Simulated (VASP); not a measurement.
Here is the system:

```xyz
8
Lattice="4.7219 0.0000 0.0000 0.0000 4.7219 0.0000 0.0000 0.0000 4.7219" Properties=species:S:1:pos:R:3 pbc="T T T"
Fe     0.6363     0.6363     0.6363
Fe     1.7246     4.0856     2.9973
Fe     2.9973     1.7246     4.0856
Fe     4.0856     2.9973     1.7246
Ge     3.9899     3.9899     3.9899
Ge     3.0930     0.7320     1.6289
Ge     1.6289     3.0930     0.7320
Ge     0.7320     1.6289     3.0930
```

All values below come from PBE GGA, VASP's PBE PAW potentials (set 64) (plane waves; VASP 6.6.1). Numerical set-up: 300 eV cut-off, 3×3×3 Γ-centred mesh, Fermi-Dirac smearing of 0.10 eV, potentials Fe Ge_d.

At this cut-off the stress carries a Pulay error, which pulls relaxed volumes low. Energy and stress use the plane-wave basis of the starting cell. The run has a spin-polarised start.

The ions, cell shape and volume are relaxed. What does this cell relax into?

```xyz
8
Lattice="4.6609 0.0000 0.0000 0.0000 4.6609 0.0000 0.0000 0.0000 4.6609" Properties=species:S:1:pos:R:3 pbc="T T T"
Fe     0.6296     0.6296     0.6296
Fe     1.7008     4.0313     2.9601
Fe     2.9601     1.7008     4.0313
Fe     4.0313     2.9601     1.7008
Ge     3.9229     3.9229     3.9229
Ge     3.0684     0.7380     1.5925
Ge     1.5925     3.0684     0.7380
Ge     0.7380     1.5925     3.0684
```
Space group P2_13 (198), at a tolerance of 0.03 Å. The cell ends with 4.20 μB, on the sites 1.17 1.17 1.17 1.17 -0.08 -0.08 -0.08 -0.08 μB.

How do energy and volume change from the first to the last step?

The energy (σ→0) changes by -13.6 meV/atom and the volume by -3.8 %, in 12 ionic steps.

```tsv
step	E(σ→0) (eV)	max force (eV/Å)	pressure (GPa)	volume (Å³)
1	-51.8031	0.334	-6.45	105.28
2	-51.8226	0.228	7.59	97.41
3	-51.9035	0.255	0.32	101.12
4	-51.9114	0.089	0.00	101.17
5	-51.9121	0.011	-0.02	101.19
6	-51.9121	0.013	0.06	101.19
7	-51.9120	0.011	-0.03	101.26
8	-51.9120	0.010	-0.18	101.28
9	-51.9120	0.011	-0.02	101.27
10	-51.9120	0.010	-0.15	101.27
11	-51.9120	0.011	-0.05	101.27
12	-51.9121	0.004	0.06	101.25
```

The structure comes from a computed database's FeGe entry, with its cell scaled before the run, so the changes in energy and volume partly reflect that scaling; how it stands against other phases isn't given here. This run relaxes it. Symmetry was kept, so distortions that lower it aren't found. The k-mesh is coarse (spacing up to 0.45 per Å, 2π included), so the numbers may not be converged in it. The run is one of a series of settings (EDIFFG = -0.01, IBRION = 2, ISIF = 3, NSW = 50 against the base run), some of them coarse on purpose.
